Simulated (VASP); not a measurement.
# SbAs (zincblende type) (F-43m) in VASP: a series of runs, part 2 of 2

VASP 6.6.1. Earlier steps stand in the parts before.

### 6 Single point, r2SCAN (36.53 Å³/atom)

This run uses another cell than the first one, of 36.53 Å³/atom.

POSCAR

```
SbAs
1.0
    0.0000000000      3.3180717754      3.3180717754
    3.3180717754      0.0000000000      3.3180717754
    3.3180717754      3.3180717754      0.0000000000
As Sb
1 1
Direct
    0.0000000000      0.0000000000      0.0000000000
    0.2500000000      0.2500000000      0.2500000000
```

INCAR.step1

```
PREC = Accurate
ENCUT = 550
ISMEAR = -1
SIGMA = 0.05
LREAL = F
LASPH = T
NELM = 120
NBANDS = 12
GGA = PE
ALGO = Normal
EDIFF = 1E-5
LWAVE = T
LCHARG = F
GGA_COMPAT = F
```

INCAR.step2

```
PREC = Accurate
ENCUT = 550
EDIFF = 1E-6
ISMEAR = -1
SIGMA = 0.05
LREAL = F
LASPH = T
NELM = 120
ALGO = Normal
ISIF = 2
LWAVE = F
LCHARG = T
METAGGA = R2SCAN
LMIXTAU = T
LELF = T
LVHAR = T
NBANDS = 12
ISTART = 1
GGA_COMPAT = F
```

KPOINTS

```
Automatic mesh
0
Gamma
  9 9 9
```

Potentials or basis: VASP PAW PBE potentials, release 64 (As, Sb).

Command:

```
> cat potpaw_PBE.64/As/POTCAR potpaw_PBE.64/Sb/POTCAR > POTCAR
> cp INCAR.step1 INCAR
> mpirun -np 1 vasp_std > vasp.out
> cp INCAR.step2 INCAR
> mpirun -np 1 vasp_std > vasp.out
```

OUTCAR:

```text
PREC = Accurate
   ENCUT = 550
   EDIFF = 1E-6
   ISMEAR = -1
   LREAL = F
   LASPH = T
   NELM = 120
   ISIF = 2
   METAGGA = R2SCAN
   ISTART = 1

 ion  position               nearest neighbor table
   1  0.000  0.000  0.000-   2 2.87   2 2.87   2 2.87   2 2.87
   2  0.250  0.250  0.250-   1 2.87   1 2.87   1 2.87   1 2.87

  LATTYP: Found a face centered cubic cell.
 ALAT       =     6.6361435508

  Lattice vectors:

 A1 = (   0.0000000000,   3.3180717754,   3.3180717754)
 A2 = (   3.3180717754,   0.0000000000,   3.3180717754)
 A3 = (   3.3180717754,   3.3180717754,   0.0000000000)

Analysis of symmetry for initial positions (statically):
=====================================================================
 Subroutine PRICEL returns:
 Original cell was already a primitive cell.

 Routine SETGRP: Setting up the symmetry group for a
 face centered cubic supercell.

 Subroutine GETGRP returns: Found 24 space group operations
 (whereof 24 operations were pure point group operations)
 out of a pool of 48 trial point group operations.

The static configuration has the point symmetry T_d .

Analysis of symmetry for dynamics (positions and initial velocities):
=====================================================================
 Subroutine PRICEL returns:
 Original cell was already a primitive cell.

 Routine SETGRP: Setting up the symmetry group for a
 face centered cubic supercell.

 Subroutine GETGRP returns: Found 24 space group operations
 (whereof 24 operations were pure point group operations)
 out of a pool of 48 trial point group operations.

The dynamic configuration has the point symmetry T_d .

 Subroutine INISYM returns: Found 24 space group operations
 (whereof 24 operations are pure point group operations),
 and found     1 'primitive' translations

----------------------------------------------------------------------------------------

                                     Primitive cell

  volume of cell :      73.0613

  direct lattice vectors                    reciprocal lattice vectors
     0.000000000  3.318071775  3.318071775    -0.150689929  0.150689929  0.150689929
     3.318071775  0.000000000  3.318071775     0.150689929 -0.150689929  0.150689929
     3.318071775  3.318071775  0.000000000     0.150689929  0.150689929 -0.150689929

  length of vectors
     4.692462106  4.692462106  4.692462106     0.261002613  0.261002613  0.261002613

  position of ions in fractional coordinates (direct lattice)
     0.000000000  0.000000000  0.000000000
     0.250000000  0.250000000  0.250000000

  ion indices of the primitive-cell ions
   primitive index   ion index
                 1           1
                 2           2

----------------------------------------------------------------------------------------

 KPOINTS: Automatic mesh

Automatic generation of k-mesh.
 Grid dimensions read from file:
 generate k-points for:    9    9    9

 Generating k-lattice:

  Cartesian coordinates                     Fractional coordinates (reciprocal lattice)
    -0.016743325  0.016743325  0.016743325     0.111111111  0.000000000  0.000000000
     0.016743325 -0.016743325  0.016743325     0.000000000  0.111111111  0.000000000
     0.016743325  0.016743325 -0.016743325     0.000000000  0.000000000  0.111111111

  Length of vectors
     0.029000290  0.029000290  0.029000290

  Shift w.r.t. Gamma in fractional coordinates (k-lattice)
     0.000000000  0.000000000  0.000000000

 Subroutine IBZKPT returns following result:
 ===========================================

 Found     35 irreducible k-points:

 Following reciprocal coordinates:
            Coordinates               Weight
  0.000000  0.000000  0.000000      1.000000
  0.111111  0.000000  0.000000      8.000000
  0.222222  0.000000  0.000000      8.000000
  0.333333  0.000000  0.000000      8.000000
  0.444444  0.000000  0.000000      8.000000
  0.111111  0.111111  0.000000      6.000000
[... 16 lines left out ...]
 -0.333333  0.333333  0.000000     12.000000
  0.444444  0.444444  0.000000      6.000000
 [... further k-points ...]
   k-points           NKPTS =     35   k-points in BZ     NKDIM =     35   number of bands    NBANDS=     12
   number of dos      NEDOS =    301   number of ions     NIONS =      2
   total plane-waves  NPLWV =  46656
   dimension x,y,z NGX =    36 NGY =   36 NGZ =   36
   dimension x,y,z NGXF=    72 NGYF=   72 NGZF=   72
   ions per type =               1   1
   NGX,Y,Z   is equivalent  to a cutoff of  12.75, 12.75, 12.75 a.u.
   NGXF,Y,Z  is equivalent  to a cutoff of  25.51, 25.51, 25.51 a.u.
 SYSTEM =  unknown system
   PREC   = accura    normal or accurate (medium, high low for compatibility)
   ISTART =      1    job   : 0-new  1-cont  2-samecut
   ICHARG =      0    charge: 1-file 2-atom 10-const
   ISPIN  =      1    spin polarized calculation?
   LNONCOLLINEAR =      F non collinear calculations
   LSORBIT =      F    spin-orbit coupling
   LASPH  =      T    aspherical Exc in radial PAW
   ENCUT  =  550.0 eV  40.42 Ry    6.36 a.u.   8.97  8.97  8.97*2*pi/ulx,y,z
   NELM   =    120;   NELMIN=  2; NELMDL=  0     # of ELM steps
   EDIFF  = 0.1E-05   stopping-criterion for ELM
   LREAL  =      F    real-space projection
   EDIFFG = 0.1E-04   stopping-criterion for IOM
   NSW    =      0    number of steps for IOM
   IBRION =     -1    ionic relax: 0-MD 1-quasi-New 2-CG
   NFREE  =      0    steps in history (QN), initial steepest desc. (CG)
   ISIF   =      2    stress and relaxation
   ISYM   =      2    0-nonsym 1-usesym 2-fastsym
   POTIM  = 0.5000    time-step for ionic-motion
   TEBEG  =    0.0;   TEEND  =   0.0 temperature during run
   PSTRESS=    0.0 pullay stress
   NELECT =      10.0000    total number of electrons
   NUPDOWN=      -1.0000    fix difference up-down
   EMIN   =  10.00;   EMAX   =-10.00  energy-range for DOS
   EFERMI =   0.00;   METHOD = LEGACY
   ISMEAR =    -1;   SIGMA  =   0.05  broadening in eV -4-tet -1-fermi 0-gaus
   EFERMI_NEDOS =   21; number of points for ismear=-14 and -15
   IALGO  =     38    algorithm
   IMIX   =      4    mixing-type and parameters
     AMIX     =   0.40;   BMIX     =  1.00
     AMIX_MAG =   1.60;   BMIX_MAG =  1.00
  volume/ion in A,a.u.               =      36.53       246.52
  Fermi-wavevector in a.u.,A,eV,Ry     =   0.843683  1.594329  9.684630  0.711800
  Thomas-Fermi vector in A             =   1.958590
   LORBIT       =      0    0 simple, 1 ext, 2 COOP (PROOUT), +10 PAW based schemes
   METAGGA = R2SCAN    functional components
   LHFCALC =     F    Hartree Fock is set to
   AEXX    =    0.0000 exact exchange contribution
   IVDW    =     0    specifies the selected vdW correction
   LEPSILON=     F    determine dielectric tensor
   LRPA    =     F    only Hartree local field effects (RPA)
 non-spin polarized calculation
  energy-cutoff  :      550.00
  volume of cell :       73.06
 maximum number of plane-waves:      2165
   NGX = 17   NGY = 17   NGZ = 17

 number of electron      10.0000000 magnetization

 Free energy of the ion-electron system (eV)
  ---------------------------------------------------
  ext. energy  EPLUGINS =         0.00000000
  ---------------------------------------------------
  free energy    TOTEN  =       -39.62025400 eV

  energy without entropy =      -39.60716488  energy(sigma->0) =      -39.61370944

 E-fermi :   3.1284     XC(G=0):  -8.4760

 val. band max:        3.1064858474   @ k =  -0.3333   0.4444   0.1111
 cond. band min:       3.1400741004   @ k =  -0.4444   0.4444   0.0000
 fundamental gap:      0.0335882531
 Fermi energy:         3.1284263960

 k-point     1 :       0.0000    0.0000    0.0000
  band No.  band energies     occupation
      1      -9.7830      2.00000
      2      -2.8243      2.00000
      3       1.1298      2.00000
      4       1.1298      2.00000
      5       1.1298      2.00000
      6       3.8203      0.00000
      7       3.8203      0.00000
      8       3.8203      0.00000
      9       7.8936      0.00000
     10      10.5834      0.00000
     11      10.5834      0.00000
     12      12.0026      0.00000
[... 331 lines left out ...]
 k-point    24 :       0.4444    0.4444    0.0000
  band No.  band energies     occupation
      1      -8.1289      2.00000
      2      -6.3811      2.00000
      3      -0.5874      2.00000
      4      -0.5874      2.00000
      5       2.5854      1.99996
      6       2.7976      1.99733
      7       7.5481      0.00000
      8       7.5481      0.00000
      9       9.2525      0.00000
     10      10.8157      0.00000
     11      12.8978      0.00000
     12      12.8996      0.00000

 [... further k-points ...]

------------------------ aborting loop because EDIFF is reached ----------------------------------------

  FORCE on cell =-STRESS in cart. coord.  units (eV):
  Direction    XX          YY          ZZ          XY          YZ          ZX
  --------------------------------------------------------------------------------------
  -------------------------------------------------------------------------------------
  Total       -1.0427138     -1.0427138     -1.0427138      0.0000000      0.0000000      0.0000000
  in kB      -22.8659033    -22.8659033    -22.8659033      0.0000000      0.0000000      0.0000000
  external PRESSURE =     -22.8659033 kB  Pullay stress =       0.0000000 kB

 VOLUME and BASIS-vectors are now :
 -----------------------------------------------------------------------------
  energy-cutoff  :      550.00
  volume of cell :       73.06
      direct lattice vectors                 reciprocal lattice vectors
     0.000000000  3.318071775  3.318071775    -0.150689929  0.150689929  0.150689929
     3.318071775  0.000000000  3.318071775     0.150689929 -0.150689929  0.150689929
     3.318071775  3.318071775  0.000000000     0.150689929  0.150689929 -0.150689929

 POSITION                                       TOTAL-FORCE (eV/Angst)
 -----------------------------------------------------------------------------------
      0.00000      0.00000      0.00000         0.000000      0.000000      0.000000
      1.65904      1.65904      1.65904        -0.000000     -0.000000     -0.000000
 -----------------------------------------------------------------------------------
    total drift:                                0.000000      0.000000      0.000000

  FREE ENERGIE OF THE ION-ELECTRON SYSTEM (eV)
  ---------------------------------------------------
  free  energy   TOTEN  =       -39.6202539984 eV

  energy  without entropy=      -39.6071648838  energy(sigma->0) =      -39.61370944
```

OUTCAR.step1:

```text
PREC = Accurate
   ENCUT = 550
   ISMEAR = -1
   LREAL = F
   LASPH = T
   NELM = 120
[... 578 lines left out ...]
 -----------------------------------------------------------------------------------
      0.00000      0.00000      0.00000        -0.000000     -0.000000     -0.000000
      1.65904      1.65904      1.65904         0.000000      0.000000      0.000000
 -----------------------------------------------------------------------------------
    total drift:                                0.000000      0.000000      0.000000

  FREE ENERGIE OF THE ION-ELECTRON SYSTEM (eV)
  ---------------------------------------------------
  free  energy   TOTEN  =        -8.2110231051 eV

  energy  without entropy=       -8.1977083883  energy(sigma->0) =       -8.20436575
```

OSZICAR.step1:

```text
N       E                     dE             d eps       ncg     rms          rms(c)
DAV:   1     0.278147973530E+02    0.27815E+02   -0.38430E+03   840   0.689E+02
DAV:   2    -0.621510076871E+01   -0.34030E+02   -0.32737E+02  1132   0.101E+02
DAV:   3    -0.827893343130E+01   -0.20638E+01   -0.20544E+01  1032   0.246E+01
DAV:   4    -0.829956324990E+01   -0.20630E-01   -0.20625E-01   960   0.302E+00
DAV:   5    -0.829983519688E+01   -0.27195E-03   -0.27195E-03  1040   0.377E-01    0.275E+00
DAV:   6    -0.821600283283E+01    0.83832E-01   -0.52006E-01   888   0.195E+00    0.176E+00
DAV:   7    -0.821299805221E+01    0.30048E-02   -0.26036E-02   944   0.891E-01    0.827E-01
DAV:   8    -0.821092396150E+01    0.20741E-02   -0.60988E-03   904   0.405E-01    0.902E-02
DAV:   9    -0.821092441938E+01   -0.45788E-06   -0.11797E-03   944   0.137E-01    0.447E-02
DAV:  10    -0.821101619779E+01   -0.91778E-04   -0.14401E-04   880   0.643E-02    0.848E-03
DAV:  11    -0.821102310512E+01   -0.69073E-05   -0.14457E-05   940   0.170E-02
   1 F= -.82110231E+01 E0= -.82043657E+01  d E =-.133147E-01
```

It took 3.3 min on 1 thread of Intel Xeon 8259CL, shared host; peak memory 0.23 GiB.

Results:

| Quantity | Value |
| --- | --- |
| Free energy | -39.6203 eV |
| Pressure | -2.3 GPa |
| Band gap on the k mesh | zero (bands 5 and 6 overlap by 0.80 eV) |

Levels at points of the mesh, in eV from the Fermi level:
| k point | band 2 | band 3 | band 4 | band 5 | band 6 | band 7 | band 8 | band 9 |
| --- | --- | --- | --- | --- | --- | --- | --- | --- |
| (0.00, 0.00, 0.00) | -5.95 | -2.00 | -2.00 | -2.00 | 0.69 | 0.69 | 0.69 | 4.77 |

Caveat: the PAW data sets were made with another functional, which shifts forces and pressure a little; spin-orbit coupling is left out, which moves the levels of the heavy elements.

### 7 The runs side by side

```csv
level,potentials or basis,cell,cutoff (eV),gap on the mesh (eV),pressure (GPa)
LDA,"VASP PAW LDA potentials, release 64 (As, Sb)","a = 4.632 Å, angles 60.0°, 2 atoms",500,none,-2.8
PBEsol,"VASP PAW PBE potentials, release 64 (As, Sb)","a = 4.632 Å, angles 60.0°, 2 atoms",500,none,-1.8
PBE,"VASP PAW PBE potentials, release 64 (As, Sb)","a = 4.632 Å, angles 60.0°, 2 atoms",500,none,0.0
r2SCAN,"VASP PAW PBE potentials, release 64 (As, Sb)","a = 4.632 Å, angles 60.0°, 2 atoms",550,none,-0.9
r2SCAN,"VASP PAW PBE potentials, release 64 (As, Sb)","a = 4.692 Å, angles 60.0°, 2 atoms",550,none,-2.3
```

Alike in all rows: task single point; no spin polarisation; k mesh 9 × 9 × 9; smearing fermi-dirac 0.05 eV.

Caveats: spin-orbit coupling is left out, which moves the levels of the heavy elements; the PAW data sets were made with another functional, which shifts forces and pressure a little (at least some runs).

Total energies depend on the potentials used, so only differences within one code and one set of settings carry meaning.

The gap in the log of VASP goes by the Fermi energy; the results here count the filled bands.